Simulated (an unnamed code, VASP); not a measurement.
# C in two plane-wave programs

Wanted: the spread between two codes on one cell, functional and k mesh. The cell is taken from a series of runs on this material, whose earlier steps may have relaxed, scaled, displaced or heated it; both programs get it as it stands.

Calculated with the unnamed code; plane waves, with VASP 6.6.1 beside it; HSE06.

### Step 1. The structure

It takes space group R-3m (No. 166, trigonal). Conventional cell: a = 2.538 Å, b = 2.538 Å, c = 6.149 Å, α = 90.00°, β = 90.00°, γ = 120.00°. C has 4 C at 1.54 to 1.55 Å nearest.

### Step 2. The unnamed code: single point, HSE06

The unnamed code runs on its PAW soft_1 files.

With cell and atoms fixed, the geometry can't cause a difference; cores, projectors, grids and the points listed under the comparison can.

input.yaml

```yaml
crystal:
  lattice:
    - [2.53799466, 0.0, 0.0]
    - [-1.26899733, 2.1979678502, 0.0]
    - [0.0, 0.0, 6.1485115068]
  atoms:
    - { symbol: C, position: [0.0, 0.0, 0.499907521] }
    - { symbol: C, position: [0.0, 0.0, 0.750092479] }
    - { symbol: C, position: [0.3333333333, 0.6666666667, 0.8332408543] }
    - { symbol: C, position: [0.3333333333, 0.6666666667, 0.0834258123] }
    - { symbol: C, position: [0.6666666667, 0.3333333333, 0.1665741877] }
    - { symbol: C, position: [0.6666666667, 0.3333333333, 0.4167591457] }
kpoints:
  mp_grid: { grid: [9, 9, 3] }
scf:
  occupations: { method: fermi_dirac, width: 0.02 }
hamiltonian:
  xc: hse06
  pseudopotentials: { kind: paw, paw: { folder: soft_1 } }
basis:
  ecutwfc: 600
output:
  forces: true
  stress: true
```

Launch:

```bash
$ dft run input.yaml --threads 8 --pin off --max-ram 18432MiB --backend cpu --events-out ev --progress --plain --runs-dir out
```

Numbers of over 12 decimals in the logs are rounded to 6 here.

What it wrote:

```text
Warning: output.stress: scf.convergence.dr2_threshold = 1e-7 eV (the SCF's general default) is looser than the 6e-10 eV advised for a printed stress (1e-10 eV for each atom of the cell: 6). What an SCF threshold leaves in a stress goes as its square root, and in the free energy as the threshold itself, and one threshold admits the most on a small cell: [figures from the program's tests cut] Set scf.convergence.dr2_threshold to 6e-10 eV or tighter. The threshold is an SCF's pass mark: one that does not reach it within its budget of iterations ends unconverged, or closes short of it on a stop that the run arms, and scf.convergence.dr2_threshold's page says what that costs each kind of run
Warning: output.stress: scf.exx.energy_threshold = 1e-6 eV is looser than the 6e-8 eV advised for a stress under a hybrid functional (1e-8 eV for each atom of the cell: 6). Every SCF of the exchange loop can meet its threshold on dr2 while the loop round them stops early: no threshold on dr2 bounds what that leaves in the stress. Set scf.exx.energy_threshold to 6e-8 eV or tighter. The threshold is the loop's pass mark: a loop that does not reach it within its budget of cycles ends unconverged, and scf.exx.energy_threshold's page has the law
Engine: dft, aarch64-unknown-linux-gnu
Pseudopotentials: kind: paw
Pseudopotential: C, paw, valence charge 4, recommended cutoff 420 eV (normal), soft_1/C.paw
Functional definition: HSE06
  parameter a = 0.25
  parameter omega = 0.11/bohr
  exchange = pbe_x - a*pbe_x_sr(omega) + a*exact_x_sr(omega)
  correlation = pbe_c
Crystal: 6 atoms, lattice volume = 34.299 Å³
Basis set: ecut = 600 eV, 1129 PW (Γ), exchange–correlation on 48×48×100 points (8 copies of the dense FFT grid, shifted against one another)
Bands: 18, of which v1, the nominal top of the filled ones, is band 12 counted from 1 (11 counted from 0)
Symmetry: 36 space group operations
Space group: R-3m (ITA 166), of the structure as read, at distance tolerance 3.2e-5 Å
k-points: 31 of 243
Non-local potential: C, projectors of the file, l = 0: 2, l = 1: 2, l = 2: 1
PAW form: soft (Blöchl's): semilocal exchange-correlation on the pseudo side does not see the compensation charge
PAW frozen core: C, regenerated for the run's functional, and the local potential with it (the file was generated under x = pbe(κ = 0.804, μ = 0.219515), c = pbe(β = 0.066725))
PAW one-centre angular grid: C, 110 points (default); XC on 64 Gauss nodes
Initial density: superposition of atomic densities (chi_scale 0.1, normalization cell)
Initial wavefunctions: pseudopotential atomic-orbital guess
Functional: x = pbe(κ = 0.804, μ = 0.219515), c = pbe(β = 0.066725), warm-up for x = pbe(κ = 0.804, μ = 0.219515) + 0.25 (exact − pbe) at short range (hse, ω = 0.207870 Å⁻¹), c = pbe(β = 0.066725); HSE06 as pw.x's `hse` composes it (authors' and Libxc's form: `xc: wpbeh`)
SCF iter   1: F=—  HF=-1506.460587 eV  |F-HF|=—  |Δ(HF+E_count)|=         —  Δρ=1.37e-1  dr2=4.56e0  ethr=1.00e-1  ⟨swp⟩=4.3  Hψ=1974  notcnv=0
preconditioner: auto → none  [insulator: Δε(μ)=4.765 eV  Ē_g=17.151 eV  σ=0.020 eV  W_gap=1.00  n_scr=4 (ndim 8)  ℏωp=31.1 eV  f_vac=0.000  D(μ)=0.00/eV (n_scr^D=0)]
SCF iter   2: F=—  HF=-1505.021561 eV  |F-HF|=—  |Δ(HF+E_count)|=    1.44e0  Δρ=5.77e-2  dr2=7.26e-1  ethr=1.90e-2  ⟨swp⟩=2.4  Hψ=1127  notcnv=0
iter 3 solved again at ethr=1.17e-5 eV; its pass at ethr=3.03e-3 eV (dr2=2.81e-3 eV) is discarded
SCF iter   3: F=—  HF=-1504.845104 eV  |F-HF|=—  |Δ(HF+E_count)|=   1.76e-1  Δρ=4.64e-3  dr2=2.49e-3  ethr=1.17e-5  ⟨swp⟩=5.3  Hψ=3165  notcnv=1  defer=16
eigensolver tolerance schedule: the retry pair's looser diagonalisation over-reported the residual by 0.13 of it (diagonalisation noise at 0.13 of the residual, at the tolerance the schedule requests for it); recorded, not acted on — ethr = c·dr2/N_el stays at c = 1.0e-1
SCF iter   4: F=-1504.847434 eV  HF=-1504.847421 eV  |F-HF|=1.27e-5  |Δ(HF+E_count)|=   2.32e-3  Δρ=2.65e-4  dr2=1.14e-5  ethr=1.04e-5  ⟨swp⟩=3.3  Hψ=1237  notcnv=0  defer=4
SCF 1 stopped early in 4 iterations: F = -1504.847434 eV  dr2 = 1.14e-5
  greatest PAW one-centre occupation: 0.645 electrons in one spin orbital (limit 2), on the C atom at site 5 (counted from 0), in its partial waves of l = 0
Initial density: handed on by an earlier stage of this run
Initial wavefunctions: those handed on with the density
Functional: x = pbe(κ = 0.804, μ = 0.219515) + 0.25 (exact − pbe) at short range (hse, ω = 0.207870 Å⁻¹), c = pbe(β = 0.066725); HSE06 as pw.x's `hse` composes it (authors' and Libxc's form: `xc: wpbeh`)
Exchange kernel: α = 0.2500, screened, ω = 0.2079 Å⁻¹, Wigner–Seitz truncation, v(0) = 1045.4099 eV·Å³, q-mesh 9×9×3, nearest image of the exchange supercell L = 18.45 Å, pair-density grid 15×15×36, without the augmentation charges, whose exchange is taken in its separable form by FFT convolution over the k-point mesh (sized by the pseudopotential files, 18×18×50 at the most), smooth part of the exact exchange by density-matrix convolution
Frozen-core exchange: fock
SCF iter   1: F=—  HF=-1505.273023 eV  |F-HF|=—  |Δ(HF+E_count)|=         —  Δρ=1.01e-2  dr2=1.48e-2  ethr=4.76e-7  ⟨swp⟩=8.6  Hψ=3262  notcnv=0
preconditioner: auto → none  [insulator: Δε(μ)=5.223 eV  Ē_g=19.333 eV  σ=0.020 eV  W_gap=1.00  n_scr=4 (ndim 8)  ℏωp=31.1 eV  f_vac=0.000  D(μ)=0.00/eV (n_scr^D=0)]
SCF iter   2: F=—  HF=-1505.265623 eV  |F-HF|=—  |Δ(HF+E_count)|=   7.40e-3  Δρ=1.68e-3  dr2=5.33e-4  ethr=4.76e-7  ⟨swp⟩=4.0  Hψ=2049  notcnv=0
SCF iter   3: F=—  HF=-1505.272045 eV  |F-HF|=—  |Δ(HF+E_count)|=   6.42e-3  Δρ=7.53e-4  dr2=5.28e-5  ethr=4.76e-7  ⟨swp⟩=4.5  Hψ=1971  notcnv=0
SCF iter   4: F=—  HF=-1505.272031 eV  |F-HF|=—  |Δ(HF+E_count)|=   1.42e-5  Δρ=5.91e-5  dr2=3.56e-6  ethr=2.10e-7  ⟨swp⟩=2.0  Hψ=936  notcnv=0
SCF iter   5: F=-1505.272085 eV  HF=-1505.272085 eV  |F-HF|=1.54e-7  |Δ(HF+E_count)|=   5.40e-5  Δρ=5.79e-5  dr2=4.21e-7  ethr=1.42e-9  ⟨swp⟩=4.9  Hψ=2099  notcnv=0
SCF 2 stopped early in 5 iterations: F = -1505.272085 eV  dr2 = 4.21e-7
  Residual-converged pass: ⟨swp⟩=2.9  Hψ=1048  notcnv=0  max |occ|·‖R‖ = 6.6e-6 eV (tolerance 6.7e-6 eV)  dr2=4.21e-7  dr2_onsite=6.43e-9  max |Δocc| = 0.0e0
  greatest PAW one-centre occupation: 0.648 electrons in one spin orbital (limit 2), on the C atom at site 5 (counted from 0), in its partial waves of l = 0
hybrid outer 1: dexx = +6.704e-3 eV, tail = 1.15e-5 eV
Exchange kernel: α = 0.2500, screened, ω = 0.2079 Å⁻¹, Wigner–Seitz truncation, v(0) = 1045.4099 eV·Å³, q-mesh 9×9×3, nearest image of the exchange supercell L = 18.45 Å, pair-density grid 15×15×36, without the augmentation charges, whose exchange is taken in its separable form by FFT convolution over the k-point mesh (sized by the pseudopotential files, 18×18×50 at the most), smooth part of the exact exchange by density-matrix convolution
Frozen-core exchange: fock
SCF iter   1: F=—  HF=-1505.271975 eV  |F-HF|=—  |Δ(HF+E_count)|=         —  Δρ=2.40e-5  dr2=9.41e-8  ethr=2.40e-7  ⟨swp⟩=4.4  Hψ=1469  notcnv=0
preconditioner: auto → none  [insulator: Δε(μ)=5.288 eV  Ē_g=19.349 eV  σ=0.020 eV  W_gap=1.00  n_scr=4 (ndim 8)  ℏωp=31.1 eV  f_vac=0.000  D(μ)=0.00/eV (n_scr^D=0)]
SCF iter   2: F=—  HF=-1505.271975 eV  |F-HF|=—  |Δ(HF+E_count)|=   1.49e-7  Δρ=1.06e-5  dr2=7.88e-9  ethr=3.45e-10  ⟨swp⟩=4.2  Hψ=1512  notcnv=0  defer=2
SCF iter   3: F=-1505.271975 eV  HF=-1505.271975 eV  |F-HF|=1.44e-9  |Δ(HF+E_count)|=   4.05e-9  Δρ=4.72e-6  dr2=1.15e-9  ethr=2.72e-11  ⟨swp⟩=3.5  Hψ=1192  notcnv=0  defer=4
SCF 3 converged in 3 iterations: F = -1505.271975 eV  dr2 = 1.15e-9
  Residual-converged pass: ⟨swp⟩=3.0  Hψ=1052  notcnv=0  max |occ|·‖R‖ = 7.7e-7 eV (tolerance 7.7e-7 eV)  dr2=1.15e-9  dr2_onsite=3.20e-10  max |Δocc| = 0.0e0
hybrid outer 2: dexx = +1.507e-7 eV, tail = 4.88e-9 eV, Δε = 2.11e-3 eV (about 4.62e-5 eV left of the loop's levels), ΔF = 4.86e-5 eV/Å (tail 1.05e-4)
hybrid SCF converged: 2 outer / 8 inner (+4 warm-up), last move |dexx| = 1.51e-7 eV, tail = 4.88e-9 eV
Stability not checked: this state was not tested for a lower state beside it, because the functional holds exact exchange (a hybrid, or Hartree-Fock), whose exchange loop this test does not read (fock_operator; see scf.lower_state_search)
Free energy (F): -1505.271975 eV
Frozen-core exchange: fock
Harris-Foulkes:  -1505.271975 eV  (|F-HF|=1.44e-9)
Internal energy: -1505.271975 eV  (E = F + TS)
E sigma→0 (E₀):  -1505.271975 eV
Fermi energy:    15.229404 eV
--- Per-component energies (eV) ---
  E_band       = 66.992770
  E_kinetic    = 536.695815
  E_local      = -328.515015  (includes V_loc(G=0)·N_el)
  E_nonlocal   = 134.274181
  E_hartree    = 78.842457
  E_xc         = -231.805995
  E_vxc        = -283.346534  (∫ρ·V_xc dr)
  E_exx        = -54.761483  (= α·E_x^exact, valence–valence)
  E_paw        = -598.764223  (= ΣΔE_a)
  E_vpaw       = -40.277538  (= ΣTr[D̂ρ^β])
  E_aug_tail   = 0.000025  (compensation charges beyond the density's cutoff)
  E_ewald      = -1041.134428
  E_core_change = -0.103309  (= ΣΔE_core)
  E_smearing   = -0.000000  (= −TS)
  E_closure    = 0.000000  (closes the sum)
  Σ components = -1505.271975   (vs F -1505.271975, Δ=0.00e0)
--- Forces (eV/Å), atoms counted from 1 ---
  atom   1  C     -0.00000000     0.00000000     0.00532751
  atom   2  C     -0.00000000    -0.00000000    -0.00532751
  atom   3  C     -0.00000000     0.00000000     0.00532751
  atom   4  C     -0.00000000    -0.00000000    -0.00532751
  atom   5  C      0.00000000     0.00000000     0.00532751
  atom   6  C      0.00000000    -0.00000000    -0.00532751
  max |Σ_I F_I| component: 1.11e-16 eV/Å
--- Stress (GPa, compression-positive) ---
      -15.784456      -0.000000       0.000000
       -0.000000     -15.784456       0.000000
        0.000000       0.000000      -3.103131
  P = ⅓ Tr σ = -11.5573 GPa (-115.573 kbar)
--- Band table (eV; the first three rows and the last of 31) ---
  k-point 0: bands = [... 8 lower, 9.9798, 12.5791, 12.5791, 12.5976, 19.4295, 19.4295, 19.7491]
  k-point 1: bands = [... 8 lower, 10.8894, 10.8894, 11.9891, 11.9891, 20.2074, 20.2074, 20.6909]
  k-point 2: bands = [... 8 lower, 10.1533, 10.7977, 11.7730, 12.1973, 19.8489, 20.4540, 20.7602]
  k-point 30: bands = [... 8 lower, 3.6754, 6.6274, 6.6274, 6.6274, 21.8544, 21.8544, 21.8544]
  guard bands above this table: 3 of the run's 18 bands. The solve was not asked for them (output.publish_guard_bands: true or output.eigenvalues: true publishes all)
```

Together with a second run for the bands (not shown), it took 8.4 min on 8 threads of Arm Neoverse N1, shared host.

Reading the cycles: dr2 is the Hartree energy of the density residual (eV), the measure of convergence; HF is the Harris–Foulkes estimate of the energy, which meets the free energy F at convergence.

The run ends at a pressure of -11.56 GPa, with forces up to 0.0053 eV/Å.

### Step 3. VASP: single point, HSE06

The same cell, functional, mesh and smearing now go to VASP, with its own data sets.

Lines of VASP's logs that name or quote its potential files are left out.

The run reads the wave functions of an earlier VASP run, which isn't shown here.

INCAR

```
SYSTEM = C
PREC = Accurate
ENCUT = 520
EDIFF = 1E-06
NELM = 100
ISMEAR = -1
SIGMA = 0.02
LREAL = .FALSE.
ALGO = Normal
LHFCALC = .TRUE.
AEXX = 0.25
GGA = PE
HFSCREEN = 0.208
LASPH = .TRUE.
NBANDS = 18
PRECFOCK = Fast
LORBIT = 11
LWAVE = .FALSE.
LCHARG = .FALSE.
KPAR = 8
ISIF = 2
```

POSCAR

```
C
1.0
    2.5379946600      0.0000000000      0.0000000000
   -1.2689973300      2.1979678502      0.0000000000
    0.0000000000      0.0000000000      6.1485115068
C
6
Direct
    0.0000000000      0.0000000000      0.4999075210
    0.0000000000      0.0000000000      0.7500924790
    0.3333333333      0.6666666667      0.8332408543
    0.3333333333      0.6666666667      0.0834258123
    0.6666666667      0.3333333333      0.1665741877
    0.6666666667      0.3333333333      0.4167591457
```

KPOINTS

```
Automatic mesh
0
Gamma
9 9 3
0 0 0
```

PAW data sets: C (PBE family, release 64).

Launch:

```bash
$ mpirun -np 8 vasp_std
```

What it wrote:

```text
[banner, memory and clock lines left out]
running    8 mpi-ranks, on    1 nodes
 distrk:  each k-point on    1 cores,    8 groups
 distr:  one band on    1 cores,    1 groups

 POSCAR found type information on POSCAR C
 POSCAR found :  1 types and       6 ions
|                                                                             |
|           W    W    AA    RRRRR   N    N  II  N    N   GGGG   !!!           |
|           W    W   A  A   R    R  NN   N  II  NN   N  G    G  !!!           |
|           W    W  A    A  R    R  N N  N  II  N N  N  G       !!!           |
|           W WW W  AAAAAA  RRRRR   N  N N  II  N  N N  G  GGG   !            |
|           WW  WW  A    A  R   R   N   NN  II  N   NN  G    G                |
|           W    W  A    A  R    R  N    N  II  N    N   GGGG   !!!           |
|                                                                             |
|     For optimal performance we recommend to set                             |
|       NCORE = 2 up to number-of-cores-per-socket                            |
|     NCORE specifies how many cores store one orbital (NPAR=cpu/NCORE).      |
|     This setting can greatly improve the performance of VASP for DFT.       |
|     The default, NCORE=1 might be grossly inefficient on modern             |
|     multi-core architectures or massively parallel machines. Do your        |
|     Unfortunately you need to use the default for GW and RPA                |
|     calculations (for HF NCORE is supported but not extensively tested      |
|     yet).                                                                   |
|                                                                             |

 LDA part: xc-table for (Slater+PW92), standard interpolation
 found WAVECAR, reading the header
 POSCAR, INCAR and KPOINTS ok, starting setup
 FFT: planning ... GRIDC
 FFT: planning ... GRID_SOFT
 FFT: planning ... GRID
 reading WAVECAR
 the WAVECAR file was read successfully
 initial charge from wavefunction
 entering main loop
       N       E                     dE             d eps       ncg     rms          rms(c)
DAV:   1    -0.631217620430E+02   -0.63122E+02   -0.81347E-01  1148   0.693E+00    0.125E+00
DAV:   2    -0.631239066275E+02   -0.21446E-02   -0.11212E-02  1390   0.756E-01    0.769E-01
DAV:   3    -0.631221597382E+02    0.17469E-02   -0.11571E-03  1436   0.256E-01    0.419E-01
DAV:   4    -0.631216709693E+02    0.48877E-03   -0.39070E-04  1426   0.152E-01    0.223E-01
DAV:   5    -0.631215388082E+02    0.13216E-03   -0.99344E-05  1368   0.788E-02    0.119E-01
DAV:   6    -0.631215017645E+02    0.37044E-04   -0.23712E-05  1388   0.395E-02    0.639E-02
DAV:   7    -0.631214909920E+02    0.10773E-04   -0.57022E-06  1396   0.200E-02    0.346E-02
DAV:   8    -0.631214878423E+02    0.31497E-05   -0.13286E-06   850   0.102E-02    0.193E-02
DAV:   9    -0.631214869020E+02    0.94032E-06   -0.50972E-07   766   0.694E-03
   1 F= -.63121487E+02 E0= -.63121487E+02  d E =-.102180E-12
```

(Continued in part 2 of 2.)

[Lines on the potential files, build, host, timing and source positions are cut from VASP's logs without a mark.]

[Logs are printed without paths, hosts, clocks, repeated set-up lines and the standing remarks that a program may print on its own settings, such as how far it seeks lower states.]

[Hosts, paths, dates, database ids (printed as entryN), source tags and the programs' standing remarks are cut or masked in the printed files.]

[VASP runs that did not converge can be left out without a line of their own.]
